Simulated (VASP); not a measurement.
These are PBE GGA, VASP's PBE PAW potentials (set 64) (plane waves; VASP) values and carry that method's errors.

A VASP calculation is set up with these files.

### INCAR
```
LASPH = .True.   ! aspherical one-centre terms
LCHARG = .False.
ENCUT = 400
ALGO = Normal   ! blocked Davidson
ISMEAR = 2
SIGMA = 0.3
PREC = Accurate
GGA = PE   ! PBE
EDIFF = 1E-6   ! SCF stop (eV)
NELM = 100   ! most electronic steps
ISIF = 2
LREAL = .False.
SYSTEM = Na2S
LWAVE = .False.
```

### KPOINTS
```
Regular mesh
0
Gamma
  5 5 5
0 0 0
```

### POSCAR
```
Na2S
1
    0.0000000000     3.3354000000     3.3354000000
    3.3354000000     0.0000000000     3.3354000000
    3.3354000000     3.3354000000     0.0000000000
Na S
2 1
Direct
  0.2500000000   0.2500000000   0.2500000000
  0.7500000000   0.7500000000   0.7500000000
  0.0000000000   0.0000000000   0.0000000000
```

POTCAR, in this order: Na_pv S (PBE.64 set). Program: vasp_std.

Output

File OSZICAR:
```
       N       E                     dE             d eps       ncg     rms          rms(c)
DAV:   1     0.134449696905E+03    0.13445E+03   -0.94360E+03   280   0.124E+03
DAV:   2     0.509696165238E-01   -0.13440E+03   -0.13087E+03   298   0.336E+02
DAV:   3    -0.105996695003E+02   -0.10651E+02   -0.10611E+02   340   0.941E+01
DAV:   4    -0.108165690004E+02   -0.21690E+00   -0.21392E+00   334   0.140E+01
DAV:   5    -0.108204739177E+02   -0.39049E-02   -0.39046E-02   366   0.195E+00    0.363E+00
DAV:   6    -0.999432015017E+01    0.82615E+00   -0.18680E+00   296   0.652E+00    0.285E+00
DAV:   7    -0.994427253875E+01    0.50048E-01   -0.22711E-01   304   0.235E+00    0.189E+00
DAV:   8    -0.995354855021E+01   -0.92760E-02   -0.19757E-02   286   0.127E+00    0.637E-01
DAV:   9    -0.995340390151E+01    0.14465E-03   -0.54657E-04   364   0.192E-01    0.479E-01
DAV:  10    -0.995535753795E+01   -0.19536E-02   -0.49583E-03   280   0.409E-01    0.172E-01
DAV:  11    -0.995533927093E+01    0.18267E-04   -0.10729E-04   346   0.899E-02    0.892E-02
DAV:  12    -0.995537911130E+01   -0.39840E-04   -0.11207E-04   280   0.811E-02    0.358E-02
DAV:  13    -0.995538126271E+01   -0.21514E-05   -0.91500E-06   310   0.191E-02    0.129E-02
DAV:  14    -0.995538091191E+01    0.35081E-06   -0.96426E-07   218   0.883E-03
   1 F= -.99553809E+01 E0= -.99598671E+01  d E =0.179448E-01
```

**OUTCAR**
```
------------------------ aborting loop because EDIFF is reached ----------------------------------------
  FORCE on cell =-STRESS in cart. coord.  units (eV):
  Direction    XX          YY          ZZ          XY          YZ          ZX
  --------------------------------------------------------------------------------------
  Total       -0.6303400     -0.6303400     -0.6303400     -0.0000000      0.0000000      0.0000000
  in kB      -13.6085449    -13.6085449    -13.6085449     -0.0000000      0.0000000      0.0000000
  external PRESSURE =     -13.6085449 kB  Pullay stress =       0.0000000 kB
  volume of cell :       74.21
      direct lattice vectors                 reciprocal lattice vectors
     0.000000000  3.335400000  3.335400000    -0.149907058  0.149907058  0.149907058
     3.335400000  0.000000000  3.335400000     0.149907058 -0.149907058  0.149907058
     3.335400000  3.335400000  0.000000000     0.149907058  0.149907058 -0.149907058
 POSITION                                       TOTAL-FORCE (eV/Angst)
 -----------------------------------------------------------------------------------
      1.66770      1.66770      1.66770        -0.000000      0.000000     -0.000000
      5.00310      5.00310      5.00310         0.000000     -0.000000      0.000000
      0.00000      0.00000      0.00000         0.000000      0.000000     -0.000000
 -----------------------------------------------------------------------------------
    total drift:                               -0.000000     -0.000000      0.000000
  FREE ENERGIE OF THE ION-ELECTRON SYSTEM (eV)
  ---------------------------------------------------
  free  energy   TOTEN  =        -9.9553809119 eV

  energy  without entropy=       -9.9733256824  energy(sigma->0) =       -9.95986710
```
(Selected blocks of OUTCAR.)

The compound is Na2S in the antifluorite structure. The cell was not relaxed at this level. The run is one of a series of settings (ISMEAR = 2, SIGMA = 0.3 against the base run), some of them coarse on purpose.
